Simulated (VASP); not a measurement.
Level of theory: vdW-DF2, VASP's PBE PAW potentials (set 64) (plane waves; VASP 6.6.1).

VASP ran on this input.

File KPOINTS:
```
K-points
0
G
 12 12 12
0 0 0
```

File POSCAR:
```
Yb
2.7001940
  0.0000000000   1.0000000970   1.0000000970
  1.0000000970   0.0000000000   1.0000000970
  1.0000000970   1.0000000970   0.0000000000
Yb
1
Cart
  0.0000000000   0.0000000000   0.0000000000
```

### INCAR
```
SYSTEM = Yb
PREC = Accurate
ENCUT = 520
EDIFF = 1E-7
NELM = 100
ALGO = Normal
LREAL = .FALSE.
LASPH = .TRUE.
ISMEAR = 1
SIGMA = 0.1
GGA = ML
ZAB_VDW = -1.8867
LUSE_VDW = .TRUE.
AGGAC = 0.0
LMAXMIX = 6
LWAVE = .FALSE.
LCHARG = .FALSE.
ISIF = 2
```

POTCAR, in this order: Yb_2 (PBE.64 set). Program: vasp_std.

What VASP printed:

### OSZICAR
```
       N       E                     dE             d eps       ncg     rms          rms(c)
DAV:   1     0.576908584765E+01    0.57691E+01   -0.43820E+03  1184   0.863E+02
DAV:   2     0.128389608882E+01   -0.44852E+01   -0.44230E+01  1424   0.512E+01
DAV:   3     0.125114857767E+01   -0.32748E-01   -0.32748E-01  1672   0.496E+00
DAV:   4     0.125109280303E+01   -0.55775E-04   -0.55774E-04  1528   0.171E-01
DAV:   5     0.125109274233E+01   -0.60696E-07   -0.60726E-07  1624   0.548E-03    0.713E+00
DAV:   6     0.123811446923E+01   -0.12978E-01   -0.34878E-03  1272   0.380E-01    0.433E+00
DAV:   7     0.123058444901E+01   -0.75300E-02   -0.79178E-03  1352   0.628E-01    0.769E-02
DAV:   8     0.123032811050E+01   -0.25634E-03   -0.49242E-04  1184   0.178E-01    0.560E-02
DAV:   9     0.123028725508E+01   -0.40855E-04   -0.62850E-05  1304   0.678E-02    0.105E-02
DAV:  10     0.123028779206E+01    0.53698E-06   -0.18030E-05  1280   0.390E-02    0.759E-03
DAV:  11     0.123028757271E+01   -0.21935E-06   -0.61569E-07  1720   0.751E-03    0.241E-03
DAV:  12     0.123028727332E+01   -0.29939E-06   -0.17859E-07  1112   0.408E-03    0.309E-04
DAV:  13     0.123028729027E+01    0.16954E-07   -0.17059E-08   584   0.135E-03
   1 F= 0.12302873E+01 E0= 0.12299126E+01  d E =0.112412E-02
```

**OUTCAR**
```
------------------------ aborting loop because EDIFF is reached ----------------------------------------
  FORCE on cell =-STRESS in cart. coord.  units (eV):
  Direction    XX          YY          ZZ          XY          YZ          ZX
  --------------------------------------------------------------------------------------
  Total        0.1421358      0.1421358      0.1421358     -0.0000000     -0.0000000      0.0000000
  in kB        5.7836105      5.7836105      5.7836105     -0.0000000     -0.0000000      0.0000000
  external PRESSURE =       5.7836105 kB  Pullay stress =       0.0000000 kB
  volume of cell :       39.37
      direct lattice vectors                 reciprocal lattice vectors
     0.000000000  2.700194262  2.700194262    -0.185171862  0.185171862  0.185171862
     2.700194262  0.000000000  2.700194262     0.185171862 -0.185171862  0.185171862
     2.700194262  2.700194262  0.000000000     0.185171862  0.185171862 -0.185171862
 POSITION                                       TOTAL-FORCE (eV/Angst)
 -----------------------------------------------------------------------------------
      0.00000      0.00000      0.00000         0.000000      0.000000      0.000000
 -----------------------------------------------------------------------------------
    total drift:                               -0.000000     -0.000000     -0.000000
  FREE ENERGIE OF THE ION-ELECTRON SYSTEM (eV)
  ---------------------------------------------------
  free  energy   TOTEN  =         1.2302872903 eV

  energy  without entropy=        1.2291631688  energy(sigma->0) =        1.22991258
```
(Selected blocks of OUTCAR.)

The 4f electrons are frozen in the core of the lanthanide potential, so the 4f levels are missing from the bands. In divalent Yb this shell is full and carries no moment.

The compound is Yb in the fcc structure. This cell is one point of a volume scan, at 0.97 of the reference volume.
